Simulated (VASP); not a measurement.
Consider the following.

```
TaC
1.0
    0.00000     2.23000     2.23000
    2.23000     0.00000     2.23000
    2.23000     2.23000     0.00000
Ta C
1 1
Direct
  0.00000   0.00000   0.00000
  0.50000   0.50000   0.50000
```

Method: PBE GGA, VASP's PBE PAW potentials (set 64) (plane waves; VASP 6.6.1). Numerical set-up: 520 eV cut-off, 13×13×13 Γ-centred mesh, second-order Methfessel-Paxton smearing of 0.50 eV, potentials Ta_pv C.

### Question
Give the stress tensor in GPa (positive for a compressed cell).

### Answer

```
4.09  0.00  0.00
0.00  4.09  0.00
0.00  0.00  4.09
```
The pressure is its mean diagonal, 4.09 GPa.

The compound is TaC in the rock salt structure. The cell was not relaxed at this level. The run is one of a series of settings (ISMEAR = 2, SIGMA = 0.5 against the base run), some of them coarse on purpose. The electron count is odd and the run is not spin-polarised, which forces a metal. VASP warned that the highest band is occupied, so more bands are needed.
